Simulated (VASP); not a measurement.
All values below come from PBE GGA, VASP's PBE PAW potentials (set 64) (plane waves; VASP).

VASP ran on this input.

File POSCAR:
```
PbTe(110) slab
1
    4.6441063794    -0.0000000000    -0.0000000000
   -0.0000000000     6.5677579486     0.0000000000
    0.0000000000     0.0000000000    24.5384247138
Te Pb
4 4
Direct
  0.5000000000   0.0000000000   0.4526850000
  0.0000000000   0.5000000000   0.3580560000
  0.5000000000   0.0000000000   0.6419440000
  0.0000000000   0.5000000000   0.5473150000
  0.0000000000   0.0000000000   0.3580560000
  0.5000000000   0.5000000000   0.4526850000
  0.0000000000   0.0000000000   0.5473150000
  0.5000000000   0.5000000000   0.6419440000
```

INCAR:
```
ALGO  =  Normal
DIPOL  =  0.5 0.5 0.5
EDIFF  =  1E-5
EDIFFG  =  -0.03
ENCUT  =  400
GGA  =  PE
IBRION  =  2
IDIPOL  =  3
ISIF  =  2
ISMEAR  =  0
LASPH  =  .TRUE.
LCHARG  =  .FALSE.
LDIPOL  =  .TRUE.
LMAXMIX  =  4
LREAL  =  .FALSE.
LWAVE  =  .TRUE.
NELM  =  100
NELMIN  =  4
NSW  =  50
PREC  =  Normal
SIGMA  =  0.05
SYSTEM  =  PbTe(110) slab
```

**KPOINTS**
```
Automatic
0
G
5 3 1
```

POTCAR, in this order: Te Pb_d (PBE.64 set). Program: vasp_std.

The run wrote:

### OUTCAR
```
 ion  position               nearest neighbor table
   1  0.500  0.000  0.453-   5 3.28   5 3.28   6 3.28   6 3.28   7 3.28   7 3.28
   2  0.000  0.500  0.358-   6 3.28   6 3.28   5 3.28   5 3.28
   3  0.500  0.000  0.642-   7 3.28   7 3.28   8 3.28   8 3.28
   4  0.000  0.500  0.547-   8 3.28   8 3.28   7 3.28   7 3.28   6 3.28   6 3.28
   5  0.000  0.000  0.358-   1 3.28   1 3.28   2 3.28   2 3.28
   6  0.500  0.500  0.453-   2 3.28   2 3.28   1 3.28   1 3.28   4 3.28   4 3.28
   7  0.000  0.000  0.547-   3 3.28   3 3.28   4 3.28   4 3.28   1 3.28   1 3.28
   8  0.500  0.500  0.642-   4 3.28   4 3.28   3 3.28   3 3.28
  LATTYP: Found a simple orthorhombic cell.
 ALAT       =     4.6441063794
 B/A-ratio  =     1.4142135025
 C/A-ratio  =     5.2837774825
 Subroutine PRICEL returns:
 Original cell was already a primitive cell.
 Subroutine GETGRP returns: Found  8 space group operations
The static configuration has the point symmetry C_2v.
 The point group associated with its full space group is D_2h.
The dynamic configuration has the point symmetry C_2v.
 Subroutine INISYM returns: Found  8 space group operations
 Subroutine IBZKPT returns following result:
 Found      6 irreducible k-points:

 Following reciprocal coordinates:
            Coordinates               Weight
  0.000000  0.000000  0.000000      1.000000
  0.200000  0.000000  0.000000      2.000000
  0.400000  0.000000  0.000000      2.000000
  0.000000  0.333333  0.000000      2.000000
  0.200000  0.333333  0.000000      4.000000
  0.400000  0.333333  0.000000      4.000000
   k-points           NKPTS =      6   k-points in BZ     NKDIM =      6   number of bands    NBANDS=     48
   number of dos      NEDOS =    301   number of ions     NIONS =      8
   total plane-waves  NPLWV =  92160
   dimension x,y,z NGX =    24 NGY =   32 NGZ =  120
   dimension x,y,z NGXF=    48 NGYF=   64 NGZF=  240
   ions per type =               4   4
   PREC   = normal    normal or accurate (medium, high low for compatibility)
   ISTART =      0    job   : 0-new  1-cont  2-samecut
   ICHARG =      2    charge: 1-file 2-atom 10-const
   ISPIN  =      1    spin polarized calculation?
   LNONCOLLINEAR =      F non collinear calculations
   LSORBIT =      F    spin-orbit coupling
   INIWAV =      1    electr: 0-lowe 1-rand  2-diag
   ENCUT  =  400.0 eV  29.40 Ry    5.42 a.u.   7.57 10.71 40.02*2*pi/ulx,y,z
   NELM   =    100;   NELMIN=  4; NELMDL= -5     # of ELM steps
   EDIFF  = 0.1E-04   stopping-criterion for ELM
   LREAL  =      F    real-space projection
   NLSPLINE    = F    spline interpolate recip. space projectors
   LMAXMIX     =    4 max onsite mixed and CHGCAR
   VOSKOWN=      0    Vosko Wilk Nusair interpolation
   EDIFFG = -.3E-01   stopping-criterion for IOM
   NSW    =     50    number of steps for IOM
   NBLOCK =      1;   KBLOCK =     50    inner block; outer block
   IBRION =      2    ionic relax: 0-MD 1-quasi-New 2-CG
   NFREE  =      1    steps in history (QN), initial steepest desc. (CG)
   ISIF   =      2    stress and relaxation
   ISYM   =      2    0-nonsym 1-usesym 2-fastsym
   TEIN   =    0.0    initial temperature
   TEBEG  =    0.0;   TEEND  =   0.0 temperature during run
   SMASS  =  -3.00    Nose mass-parameter (am)
   PSTRESS=    0.0 pullay stress
   NELECT =      80.0000    total number of electrons
   EFERMI =   0.00;   METHOD = LEGACY
   ISMEAR =     0;   SIGMA  =   0.05  broadening in eV -4-tet -1-fermi 0-gaus
   IALGO  =     38    algorithm
   LDIAG  =      T    sub-space diagonalisation (order eigenvalues)
   IMIX   =      4    mixing-type and parameters
     AMIX     =   0.40;   BMIX     =  1.00
     AMIX_MAG =   1.60;   BMIX_MAG =  1.00
     AMIN     =   0.10
   GGA     = PE    functional components
   VOSKOWN =     0    Vosko Wilk Nusair interpolation
   LHFCALC =     F    Hartree Fock is set to
   LHFONE  =     F    Hartree Fock one center treatment
...
```

OSZICAR:
```
...
DAV:  12    -0.292791285753E+02   -0.18527E-04   -0.19216E-06   408   0.512E-03    0.240E-03
DAV:  13    -0.292791480649E+02   -0.19490E-04   -0.38469E-06   400   0.472E-03    0.111E-03
DAV:  14    -0.292791534673E+02   -0.54024E-05   -0.79603E-07   400   0.330E-03
   3 F= -.29279153E+02 E0= -.29279153E+02  d E =-.515377E+00
       N       E                     dE             d eps       ncg     rms          rms(c)
DAV:   1    -0.292776025012E+02    0.15456E-02   -0.10319E+00   648   0.375E+00    0.114E-01
DAV:   2    -0.292796104902E+02   -0.20080E-02   -0.21329E-02   808   0.931E-01    0.367E-02
DAV:   3    -0.292796048628E+02    0.56274E-05   -0.34611E-04   888   0.121E-01    0.231E-02
DAV:   4    -0.292796016947E+02    0.31681E-05   -0.27814E-05   496   0.431E-02
   4 F= -.29279602E+02 E0= -.29279602E+02  d E =-.515825E+00
       N       E                     dE             d eps       ncg     rms          rms(c)
DAV:   1    -0.292734527365E+02    0.61521E-02   -0.55732E+00   656   0.732E+00    0.283E-01
DAV:   2    -0.292899877017E+02   -0.16535E-01   -0.17647E-01   840   0.236E+00    0.135E-01
DAV:   3    -0.292898015125E+02    0.18619E-03   -0.17079E-03   840   0.278E-01    0.908E-02
DAV:   4    -0.292897305390E+02    0.70973E-04   -0.16949E-04   672   0.896E-02    0.628E-02
DAV:   5    -0.292897021307E+02    0.28408E-04   -0.18627E-04   640   0.109E-01    0.210E-02
DAV:   6    -0.292897070279E+02   -0.48972E-05   -0.24754E-05   464   0.378E-02
   5 F= -.29289707E+02 E0= -.29289707E+02  d E =-.101053E-01
       N       E                     dE             d eps       ncg     rms          rms(c)
DAV:   1    -0.292487853120E+02    0.40917E-01   -0.14096E+01   656   0.118E+01    0.450E-01
DAV:   2    -0.292986763898E+02   -0.49891E-01   -0.52109E-01   840   0.372E+00    0.208E-01
DAV:   3    -0.292983740921E+02    0.30230E-03   -0.49302E-03   784   0.441E-01    0.140E-01
DAV:   4    -0.292982316599E+02    0.14243E-03   -0.52590E-04   728   0.150E-01    0.979E-02
DAV:   5    -0.292981760131E+02    0.55647E-04   -0.29311E-04   640   0.134E-01    0.371E-02
DAV:   6    -0.292981872631E+02   -0.11250E-04   -0.97083E-05   672   0.716E-02    0.274E-02
DAV:   7    -0.292981858339E+02    0.14291E-05   -0.98563E-06   352   0.261E-02
   6 F= -.29298186E+02 E0= -.29298186E+02  d E =-.185841E-01
       N       E                     dE             d eps       ncg     rms          rms(c)
DAV:   1    -0.292937515132E+02    0.44357E-02   -0.21893E+00   656   0.455E+00    0.169E-01
DAV:   2    -0.292990267379E+02   -0.52752E-02   -0.56918E-02   840   0.138E+00    0.780E-02
DAV:   3    -0.292989738877E+02    0.52850E-04   -0.65708E-04   720   0.166E-01    0.534E-02
DAV:   4    -0.292989524533E+02    0.21434E-04   -0.62142E-05   624   0.525E-02    0.385E-02
DAV:   5    -0.292989436390E+02    0.88143E-05   -0.60953E-05   560   0.635E-02
   7 F= -.29298944E+02 E0= -.29298944E+02  d E =-.193419E-01
       N       E                     dE             d eps       ncg     rms          rms(c)
DAV:   1    -0.292973643711E+02    0.15881E-02   -0.36043E+00   616   0.667E+00    0.244E-01
DAV:   2    -0.293082773344E+02   -0.10913E-01   -0.11691E-01   840   0.212E+00    0.126E-01
DAV:   3    -0.293081535559E+02    0.12378E-03   -0.12283E-03   776   0.226E-01    0.870E-02
DAV:   4    -0.293080897360E+02    0.63820E-04   -0.13989E-04   744   0.790E-02    0.577E-02
DAV:   5    -0.293080601442E+02    0.29592E-04   -0.96336E-05   624   0.764E-02    0.280E-02
DAV:   6    -0.293080593858E+02    0.75838E-06   -0.23131E-05   448   0.314E-02
   8 F= -.29308059E+02 E0= -.29308059E+02  d E =-.911575E-02
       N       E                     dE             d eps       ncg     rms          rms(c)
DAV:   1    -0.291994976505E+02    0.10856E+00   -0.32418E+01   608   0.207E+01    0.746E-01
DAV:   2    -0.293305473265E+02   -0.13105E+00   -0.13566E+00   848   0.626E+00    0.361E-01
DAV:   3    -0.293300694643E+02    0.47786E-03   -0.13392E-02   680   0.691E-01    0.267E-01
DAV:   4    -0.293296884201E+02    0.38104E-03   -0.14919E-03   832   0.239E-01    0.187E-01
DAV:   5    -0.293295010148E+02    0.18741E-03   -0.45864E-04   640   0.169E-01    0.102E-01
DAV:   6    -0.293294704175E+02    0.30597E-04   -0.31497E-04   720   0.122E-01    0.451E-02
DAV:   7    -0.293294904601E+02   -0.20043E-04   -0.36362E-05   536   0.396E-02    0.209E-02
DAV:   8    -0.293294978907E+02   -0.74305E-05   -0.11279E-05   376   0.198E-02
   9 F= -.29329498E+02 E0= -.29329498E+02  d E =-.305543E-01
       N       E                     dE             d eps       ncg     rms          rms(c)
DAV:   1    -0.291010638142E+02    0.22843E+00   -0.13684E+02   688   0.460E+01    0.129E+00
DAV:   2    -0.293439047380E+02   -0.24284E+00   -0.25643E+00   752   0.883E+00    0.611E-01
DAV:   3    -0.293466129093E+02   -0.27082E-02   -0.86647E-02   744   0.171E+00    0.509E-01
DAV:   4    -0.293459879687E+02    0.62494E-03   -0.53474E-03   792   0.327E-01    0.370E-01
DAV:   5    -0.293456344357E+02    0.35353E-03   -0.62820E-04   680   0.135E-01    0.237E-01
DAV:   6    -0.293454318127E+02    0.20262E-03   -0.14851E-03   728   0.194E-01    0.101E-01
DAV:   7    -0.293455035327E+02   -0.71720E-04   -0.40101E-04   648   0.793E-02    0.659E-02
DAV:   8    -0.293455421976E+02   -0.38665E-04   -0.46258E-05   512   0.354E-02    0.463E-02
DAV:   9    -0.293455896111E+02   -0.47413E-04   -0.11810E-05   416   0.206E-02    0.368E-02
DAV:  10    -0.293456352107E+02   -0.45600E-04   -0.76820E-06   400   0.117E-02    0.220E-02
DAV:  11    -0.293456750911E+02   -0.39880E-04   -0.68614E-06   416   0.106E-02    0.805E-03
DAV:  12    -0.293457122087E+02   -0.37118E-04   -0.64419E-06   408   0.834E-03    0.727E-03
DAV:  13    -0.293457234743E+02   -0.11266E-04   -0.14263E-06   384   0.608E-03    0.731E-03
DAV:  14    -0.293457352516E+02   -0.11777E-04   -0.22098E-06   392   0.474E-03    0.555E-03
DAV:  15    -0.293457376714E+02   -0.24198E-05   -0.53854E-07   360   0.331E-03
  10 F= -.29345738E+02 E0= -.29345738E+02  d E =-.467940E-01
       N       E                     dE             d eps       ncg     rms          rms(c)
DAV:   1    -0.292813112102E+02    0.64424E-01   -0.19439E+01   656   0.163E+01    0.557E-01
DAV:   2    -0.293496696786E+02   -0.68358E-01   -0.71469E-01   840   0.539E+00    0.245E-01
DAV:   3    -0.293488676563E+02    0.80202E-03   -0.62447E-03   736   0.589E-01    0.157E-01
DAV:   4    -0.293484981263E+02    0.36953E-03   -0.16087E-03   712   0.355E-01    0.699E-02
DAV:   5    -0.293485108061E+02   -0.12680E-04   -0.26133E-04   760   0.137E-01    0.260E-02
DAV:   6    -0.293485218582E+02   -0.11052E-04   -0.14459E-05   416   0.247E-02    0.543E-03
DAV:   7    -0.293485300843E+02   -0.82261E-05   -0.43414E-06   376   0.130E-02
  11 F= -.29348530E+02 E0= -.29348530E+02  d E =-.279241E-02
       N       E                     dE             d eps       ncg     rms          rms(c)
DAV:   1    -0.293457873300E+02    0.27345E-02   -0.16823E+00   656   0.467E+00    0.132E-01
DAV:   2    -0.293491237191E+02   -0.33364E-02   -0.36543E-02   816   0.130E+00    0.622E-02
DAV:   3    -0.293491234892E+02    0.22985E-06   -0.47497E-04   824   0.148E-01    0.424E-02
DAV:   4    -0.293491167337E+02    0.67555E-05   -0.49494E-05   560   0.573E-02
  12 F= -.29349117E+02 E0= -.29349117E+02  d E =-.337906E-02
       N       E                     dE             d eps       ncg     rms          rms(c)
DAV:   1    -0.293490759294E+02    0.47560E-04   -0.18400E-02   664   0.492E-01    0.182E-02
DAV:   2    -0.293491238454E+02   -0.47916E-04   -0.48647E-04   808   0.163E-01    0.800E-03
DAV:   3    -0.293491232174E+02    0.62795E-06   -0.42569E-06   328   0.186E-02    0.515E-03
DAV:   4    -0.293491234116E+02   -0.19417E-06   -0.21524E-06   344   0.101E-02
  13 F= -.29349123E+02 E0= -.29349123E+02  d E =-.338574E-02
```

### OUTCAR
```
------------------------ aborting loop because EDIFF is reached ----------------------------------------
  FORCE on cell =-STRESS in cart. coord.  units (eV):
  Direction    XX          YY          ZZ          XY          YZ          ZX
  --------------------------------------------------------------------------------------
  Total       -1.4282960     -1.7144796     -0.3006759      0.0000000      0.0000000      0.0000000
  in kB       -3.0574744     -3.6700918     -0.6436403      0.0000000      0.0000000      0.0000000
  external PRESSURE =      -2.4570688 kB  Pullay stress =       0.0000000 kB
  volume of cell :      748.46
      direct lattice vectors                 reciprocal lattice vectors
     4.644106379  0.000000000  0.000000000     0.215326678  0.000000000  0.000000000
     0.000000000  6.567757949  0.000000000     0.000000000  0.152258961  0.000000000
     0.000000000  0.000000000 24.538424714     0.000000000  0.000000000  0.040752412
 POSITION                                       TOTAL-FORCE (eV/Angst)
 -----------------------------------------------------------------------------------
      2.32205      0.00000     11.03815         0.000000      0.000000      0.017077
      0.00000      3.28388      8.63989         0.000000      0.000000      0.029140
      2.32205      0.00000     15.89853         0.000000      0.000000     -0.029140
      0.00000      3.28388     13.50027         0.000000      0.000000     -0.017077
      0.00000      0.00000      9.00645         0.000000      0.000000     -0.002099
      2.32205      3.28388     10.70344         0.000000      0.000000     -0.010770
      0.00000      0.00000     13.83499         0.000000      0.000000      0.010770
      2.32205      3.28388     15.53197         0.000000      0.000000      0.002099
 -----------------------------------------------------------------------------------
    total drift:                                0.000000     -0.000000      0.000000
  FREE ENERGIE OF THE ION-ELECTRON SYSTEM (eV)
  ---------------------------------------------------
  free  energy   TOTEN  =       -29.3491234116 eV

  energy  without entropy=      -29.3491234116  energy(sigma->0) =      -29.34912341

 reached required accuracy - stopping structural energy minimisation
```
(Selected blocks of OUTCAR.)

### CONTCAR
```
PbTe(110) slab
   1.00000000000000
     4.6441063794000002    0.0000000000000000    0.0000000000000000
     0.0000000000000000    6.5677579485999997    0.0000000000000000
     0.0000000000000000    0.0000000000000000   24.5384247138000013
  Te              Pb
     4     4
Direct
     0.5000000000000000    0.0000000000000000    0.4498312558347997
     0.0000000000000000    0.5000000000000000    0.3520965598140538
     0.5000000000000000    0.0000000000000000    0.6479034401859463
     0.0000000000000000    0.5000000000000000    0.5501687441652001
     0.0000000000000000    0.0000000000000000    0.3670347055613415
     0.5000000000000000    0.5000000000000000    0.4361909874318720
     0.0000000000000000    0.0000000000000000    0.5638090125681280
     0.5000000000000000    0.5000000000000000    0.6329652944386585
```

File OUTCAR:
```
 val. band max:       -1.1821967203   @ k =   0.2000   0.3333   0.0000

 cond. band min:      -0.0853350533   @ k =   0.0000   0.3333   0.0000


 Fermi energy:        -0.9291896576

 k-point     1 :       0.0000    0.0000    0.0000
  band No.  band energies     occupation
      1     -17.8381      2.00000
      2     -17.8380      2.00000
      3     -17.8233      2.00000
      4     -17.8233      2.00000
      5     -17.7972      2.00000
      6     -17.7967      2.00000
      7     -17.7808      2.00000
      8     -17.7808      2.00000
      9     -17.7708      2.00000
     10     -17.7708      2.00000
     11     -17.5450      2.00000
     12     -17.5361      2.00000
     13     -17.5074      2.00000
     14     -17.5022      2.00000
     15     -17.4973      2.00000
     16     -17.4963      2.00000
     17     -17.4952      2.00000
     18     -17.4941      2.00000
     19     -17.4837      2.00000
     20     -17.4823      2.00000
     21     -12.4299      2.00000
     22     -12.0667      2.00000
     23     -11.0175      2.00000
     24     -10.9596      2.00000
     25      -8.8072      2.00000
     26      -8.4154      2.00000
     27      -7.8612      2.00000
     28      -7.1725      2.00000
     29      -4.8221      2.00000
     30      -4.3720      2.00000
     31      -3.2287      2.00000
     32      -2.9842      2.00000
     33      -2.9039      2.00000
     34      -2.7173      2.00000
     35      -2.3915      2.00000
     36      -1.9518      2.00000
     37      -1.8830      2.00000
     38      -1.7332      2.00000
     39      -1.5979      2.00000
     40      -1.4157      2.00000
     41       0.2087      0.00000
     42       0.8753      0.00000
     43       1.0931      0.00000
     44       1.2244      0.00000
     45       2.2144      0.00000
     46       2.3134      0.00000
     47       2.5274      0.00000
     48       3.0993      0.00000

 k-point     2 :       0.2000    0.0000    0.0000
  band No.  band energies     occupation
...
```

Unless said otherwise, spin-orbit coupling is left out, though it shifts the bands of the heavy elements here.

The cell is a thin slab with vacuum, built from PbTe (rock salt): (110) face.
